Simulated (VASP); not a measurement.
Method: PBEsol GGA, VASP's PBE PAW potentials (set 64) (plane waves; VASP). For the first row: Settings: 400 eV cut-off, 14×14×14 Γ-centred mesh, tetrahedra with Blöchl corrections, potentials Ta_pv Ge_d.

```json
[
 {"system": "TaGe2 (hypothetical cell relaxed from the MoSi2 structure, space group I4/mmm; the real compound has the hexagonal CrSi2 structure)", "energy (eV/atom)": "-7.7455"},
 {"system": "Ta (bcc)", "energy (eV/atom)": "-12.5512"},
 {"system": "Ge (diamond)", "energy (eV/atom)": "-4.9367"}
]
```

The references are the elements' solids at the same level; no temperature or zero-point terms are added.

Question: What is the formation energy per atom of TaGe$_{2}$ in this hypothetical MoSi2-type structure?

Answer: The references average (1×(-12.5512) + 2×(-4.9367))/3 = -7.4749 eV, so the formation energy is -7.7455 − (-7.4749) = -0.271 eV/atom.
